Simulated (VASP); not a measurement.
# SiSnO4 in VASP: single point with PBEsol

Aim: the single point of SiSnO4 with PBEsol.

All numbers are computed with VASP 6.6.1; they aren't measurements. Logs are shortened: lines on timing, memory, paths and dates and some standing lists are left out, and cuts for length are marked.

### 1 The cell of the first run

The typed cell holds 12 atoms: a = 5.905 Å, b = 4.492 Å, c = 4.492 Å, α = 88.54°, β = 90.00°, γ = 90.00°.

### 2 Single point, PBEsol

INCAR

```
PREC = Accurate
ENCUT = 600
EDIFF = 1E-6
ISMEAR = -1
SIGMA = 0.05
LREAL = F
LASPH = T
NELM = 120
ALGO = Normal
ISIF = 2
LWAVE = F
LCHARG = F
GGA = PS
NBANDS = 54
GGA_COMPAT = F
```

KPOINTS

```
Automatic mesh
0
Gamma
  4 6 4
```

POSCAR

```
SiSnO4
1.0
    5.9054058926     -0.0072257430     -0.0011608561
    0.0054772428      4.4914034888      0.0385012767
    0.0009530509      0.0759222688      4.4910998090
Si Sn O
2 2 8
Direct
   -0.0007932335     -0.0024932808      0.0010687338
    0.4992099925     -0.0024665369      0.0010969458
    0.2492044941      0.4975204683      0.5010822326
    0.7492044596      0.4975199793      0.5010831718
    0.2492026723     -0.1795558633      0.8240385956
   -0.0007954200      0.7168723747      0.2818172618
    0.2492074563      0.1745955415      0.1781270871
   -0.0007956667      0.2781749275      0.7203576526
    0.7492111218     -0.1795549147      0.8240392808
    0.4992054990      0.7168650888      0.2818076588
    0.7491990833      0.1745951704      0.1781259273
    0.4992045643      0.2781677389      0.7203480258
```

Potentials or basis: VASP PAW PBE potentials, release 64 (Si, Sn_d, O).

Started as:

```sh
> cat potpaw_PBE.64/Si/POTCAR potpaw_PBE.64/Sn_d/POTCAR potpaw_PBE.64/O/POTCAR > POTCAR
> mpirun -np 1 vasp_std > vasp.out
```

OUTCAR:

```text
PREC = Accurate
   ENCUT = 600
   EDIFF = 1E-6
   ISMEAR = -1
   LREAL = F
   LASPH = T
   NELM = 120
   ISIF = 2
   GGA = PS

 ion  position               nearest neighbor table
   1  0.999  0.998  0.001-   8 1.76   6 1.76   9 1.86   5 1.86   7 1.86  11 1.86   2 2.95   2 2.95

   2  0.499  0.998  0.001-  10 1.76  12 1.76  11 1.86   7 1.86   9 1.86   5 1.86   1 2.95   1 2.95

   3  0.249  0.498  0.501-   6 2.02  12 2.02  10 2.02   8 2.02   5 2.08   7 2.08   4 2.95   4 2.95

   4  0.749  0.498  0.501-  12 2.02   6 2.02  10 2.02   8 2.02   9 2.08  11 2.08   3 2.95   3 2.95

   5  0.249  0.820  0.824-   1 1.86   2 1.86   3 2.08
   6  0.999  0.717  0.282-   1 1.76   3 2.02   4 2.02
   7  0.249  0.175  0.178-   2 1.86   1 1.86   3 2.08
   8  0.999  0.278  0.720-   1 1.76   4 2.02   3 2.02
   9  0.749  0.820  0.824-   1 1.86   2 1.86   4 2.08
  10  0.499  0.717  0.282-   2 1.76   4 2.02   3 2.02
  11  0.749  0.175  0.178-   2 1.86   1 1.86   4 2.08
  12  0.499  0.278  0.720-   2 1.76   4 2.02   3 2.02

  LATTYP: Found a simple monoclinic cell.
 ALAT       =     4.4915718460
 B/A-ratio  =     1.3147759025
 C/A-ratio  =     1.3961116736
 COS(beta)  =    -0.6980287656

  Lattice vectors:

 A1 = (   0.0054772428,   4.4914034888,   0.0385012767)
 A2 = (  -5.9054058926,   0.0072257430,   0.0011608561)
 A3 = (  -0.0045241919,  -4.4154812200,   4.4525985323)

Analysis of symmetry for initial positions (statically):
=====================================================================
 Subroutine PRICEL returns:
 Original cell was already a primitive cell.

 Routine SETGRP: Setting up the symmetry group for a
 simple monoclinic supercell.

 Subroutine GETGRP returns: Found  4 space group operations
 (whereof  1 operations were pure point group operations)
 out of a pool of  4 trial point group operations.

The static configuration has the point symmetry C_1 .
 The point group associated with its full space group is C_2h.

Analysis of symmetry for dynamics (positions and initial velocities):
=====================================================================
 Subroutine PRICEL returns:
 Original cell was already a primitive cell.

 Routine SETGRP: Setting up the symmetry group for a
 simple monoclinic supercell.

 Subroutine GETGRP returns: Found  4 space group operations
 (whereof  1 operations were pure point group operations)
 out of a pool of  4 trial point group operations.

The dynamic configuration has the point symmetry C_1 .
 The point group associated with its full space group is C_2h.
[... 125 lines left out ...]
   ISIF   =      2    stress and relaxation
   ISYM   =      2    0-nonsym 1-usesym 2-fastsym
   POTIM  = 0.5000    time-step for ionic-motion
   TEBEG  =    0.0;   TEEND  =   0.0 temperature during run
   PSTRESS=    0.0 pullay stress
   NELECT =      84.0000    total number of electrons
   NUPDOWN=      -1.0000    fix difference up-down
   EMIN   =  10.00;   EMAX   =-10.00  energy-range for DOS
   EFERMI =   0.00;   METHOD = LEGACY
   ISMEAR =    -1;   SIGMA  =   0.05  broadening in eV -4-tet -1-fermi 0-gaus
   EFERMI_NEDOS =   21; number of points for ismear=-14 and -15
   IALGO  =     38    algorithm
   IMIX   =      4    mixing-type and parameters
     AMIX     =   0.40;   BMIX     =  1.00
     AMIX_MAG =   1.60;   BMIX_MAG =  1.00
  volume/ion in A,a.u.               =       9.93        66.98
  Fermi-wavevector in a.u.,A,eV,Ry     =   1.457227  2.753760 28.892110  2.123510
  Thomas-Fermi vector in A             =   2.574053
   LORBIT       =      0    0 simple, 1 ext, 2 COOP (PROOUT), +10 PAW based schemes
   GGA     = PS    functional components
   LHFCALC =     F    Hartree Fock is set to
   AEXX    =    0.0000 exact exchange contribution
   IVDW    =     0    specifies the selected vdW correction
   LEPSILON=     F    determine dielectric tensor
   LRPA    =     F    only Hartree local field effects (RPA)
 non-spin polarized calculation
  energy-cutoff  :      600.00
  volume of cell :      119.10
 maximum number of plane-waves:      4020
 NGX is ok and might be reduce to    48
   NGX = 23   NGY = 17   NGZ = 17

 number of electron      83.9999980 magnetization

 Free energy of the ion-electron system (eV)
  ---------------------------------------------------
  ext. energy  EPLUGINS =         0.00000000
  ---------------------------------------------------
  free energy    TOTEN  =       -87.10430597 eV

  energy without entropy =      -87.10430597  energy(sigma->0) =      -87.10430597

 E-fermi :   7.9289     XC(G=0): -11.9294

 val. band max:        6.9544176582   @ k =   0.0000   0.0000   0.0000
 cond. band min:       9.0647109240   @ k =   0.0000   0.0000   0.0000
 fundamental gap:      2.1102932658
 Fermi energy:         7.9288584870

 k-point     1 :       0.0000    0.0000    0.0000
  band No.  band energies     occupation
      1     -14.7741      2.00000
      2     -14.5113      2.00000
      3     -13.7892      2.00000
      4     -13.6282      2.00000
      5     -13.5511      2.00000
      6     -13.5270      2.00000
[... 1357 lines left out ...]
     53      17.2873      0.00000
     54      17.2874      0.00000

 [... further k-points ...]
[... 5 lines left out ...]
  --------------------------------------------------------------------------------------
  -------------------------------------------------------------------------------------
  Total        0.4511123      0.2695205      0.2700423     -0.0002347     -0.0573504     -0.0001068
  in kB        6.0683828      3.6256024      3.6326208     -0.0031575     -0.7714801     -0.0014364
  external PRESSURE =       4.4422020 kB  Pullay stress =       0.0000000 kB

 VOLUME and BASIS-vectors are now :
 -----------------------------------------------------------------------------
  energy-cutoff  :      600.00
  volume of cell :      119.10
      direct lattice vectors                 reciprocal lattice vectors
     5.905405893 -0.007225743 -0.001160856     0.169336112 -0.000206226 -0.000032448
     0.005477243  4.491403489  0.038501277     0.000271726  0.222679492 -0.003764466
     0.000953051  0.075922269  4.491099809     0.000041440 -0.001909039  0.222694872

 POSITION                                       TOTAL-FORCE (eV/Angst)
 -----------------------------------------------------------------------------------
      5.90619      4.47307      0.04205         0.000001      0.000420      0.000555
      2.95350      4.47680      0.04275        -0.000001     -0.000420     -0.000555
      1.47486      2.27081      2.26928         0.000000      0.000000      0.000000
      4.42756      2.26719      2.26870         0.000000      0.000000      0.000000
      1.47692      3.74571      3.73214         0.000155      0.006264      0.007173
      5.90490      3.23394      1.29211         0.000021      0.020660     -0.022234
      1.47280      0.79590      0.80642        -0.000155     -0.006264     -0.007173
      5.90292      1.29687      3.24475        -0.000021     -0.020690      0.021919
      4.42967      3.74210      3.73156        -0.000137      0.006264      0.007173
      2.95221      3.23752      1.29265         0.000021      0.020690     -0.021919
      4.42545      0.79229      0.80583         0.000137     -0.006264     -0.007173
      2.95022      1.30045      3.24529        -0.000021     -0.020660      0.022234
 -----------------------------------------------------------------------------------
    total drift:                                0.106751     -0.000607      0.061045

  FREE ENERGIE OF THE ION-ELECTRON SYSTEM (eV)
  ---------------------------------------------------
  free  energy   TOTEN  =       -87.1043059670 eV

  energy  without entropy=      -87.1043059669  energy(sigma->0) =      -87.10430597
```

OSZICAR:

```text
N       E                     dE             d eps       ncg     rms          rms(c)
DAV:   1     0.119410943201E+04    0.11941E+04   -0.43660E+04  5176   0.239E+03
DAV:   2     0.116514933676E+03   -0.10776E+04   -0.10086E+04  5112   0.711E+02
DAV:   3    -0.831793959327E+02   -0.19969E+03   -0.19566E+03  4836   0.235E+02
DAV:   4    -0.967895478063E+02   -0.13610E+02   -0.13449E+02  5712   0.671E+01
DAV:   5    -0.971929082617E+02   -0.40336E+00   -0.40201E+00  5434   0.121E+01    0.219E+01
DAV:   6    -0.870614753687E+02    0.10131E+02   -0.32204E+01  7040   0.590E+01    0.916E+00
DAV:   7    -0.871831818636E+02   -0.12171E+00   -0.32392E+00  5244   0.810E+00    0.441E+00
DAV:   8    -0.871149597423E+02    0.68222E-01   -0.27271E-01  6060   0.376E+00    0.117E+00
DAV:   9    -0.871035805803E+02    0.11379E-01   -0.34931E-02  7474   0.254E+00    0.246E-01
DAV:  10    -0.871042492681E+02   -0.66869E-03   -0.56054E-03  5160   0.420E-01    0.128E-01
DAV:  11    -0.871042983369E+02   -0.49069E-04   -0.31502E-04  5946   0.108E-01    0.707E-02
DAV:  12    -0.871043053926E+02   -0.70557E-05   -0.80097E-05  6266   0.505E-02    0.202E-02
DAV:  13    -0.871043059670E+02   -0.57437E-06   -0.96962E-06  6232   0.212E-02
   1 F= -.87104306E+02 E0= -.87104306E+02  d E =-.918751E-10
```

stdout:

```text
POSCAR found type information on POSCAR SiSnO
 POSCAR found :  3 types and      12 ions
 scaLAPACK will be used
 -----------------------------------------------------------------------------
|                                                                             |
|                                                                             |
|     You enforced a specific xc type in the INCAR file but a different       |
|     I HOPE YOU KNOW WHAT YOU ARE DOING!                                     |
|                                                                             |
 -----------------------------------------------------------------------------

 LDA part: xc-table for (Slater+PW92), standard interpolation
 POSCAR, INCAR and KPOINTS ok, starting setup
 FFT: planning ... GRIDC
 FFT: planning ... GRID_SOFT
 FFT: planning ... GRID
 WAVECAR not read
 entering main loop
```

Run time: 7.5 min. Hardware: 1 thread of Oxide Virtual Turin-like, shared host; peak memory 0.37 GiB.

Results:

| Quantity | Value |
| --- | --- |
| Free energy | -87.1043 eV |
| Pressure | 0.4 GPa |
| Largest force | 0.030 eV/Å |
| Band gap on the k mesh | 2.11 eV |

Forces in eV/Å, atoms in the order of the input:
```
Si   0.000  0.000  0.001
Si   0.000  0.000 -0.001
Sn   0.000  0.000  0.000
Sn   0.000  0.000  0.000
O    0.000  0.006  0.007
O    0.000  0.021 -0.022
O    0.000 -0.006 -0.007
O    0.000 -0.021  0.022
O    0.000  0.006  0.007
O    0.000  0.021 -0.022
O    0.000 -0.006 -0.007
O    0.000 -0.021  0.022
```

Stress tensor (GPa, compression positive):
```
 0.61  0.00  0.00
 0.00  0.36 -0.08
 0.00 -0.08  0.36
```

Levels at points of the mesh, in eV from the valence-band top:
```csv
k point,band 40,band 41,band 42,band 43,band 44,band 45
"(0.00, 0.00, 0.00)",-0.91,-0.90,0.00,2.11,5.75,5.93
"(0.50, 0.00, 0.00)",-0.91,-0.66,-0.66,4.36,4.36,7.62
"(0.00, 0.50, 0.00)",-0.80,-0.74,-0.69,4.58,5.55,5.92
"(0.50, 0.50, 0.00)",-1.20,-0.87,-0.86,5.17,5.17,7.50
"(0.00, 0.00, 0.50)",-0.80,-0.74,-0.69,4.58,5.55,5.92
"(0.50, 0.00, 0.50)",-1.20,-0.87,-0.87,5.17,5.17,7.51
"(0.00, 0.50, 0.50)",-1.06,-0.82,-0.78,4.32,4.55,5.17
"(0.50, 0.50, 0.50)",-0.94,-0.78,-0.78,4.56,4.56,6.87
```

Caveat: the PAW data sets were made with another functional, which shifts forces and pressure a little; spin-orbit coupling is left out, which moves the levels of the heavy elements.
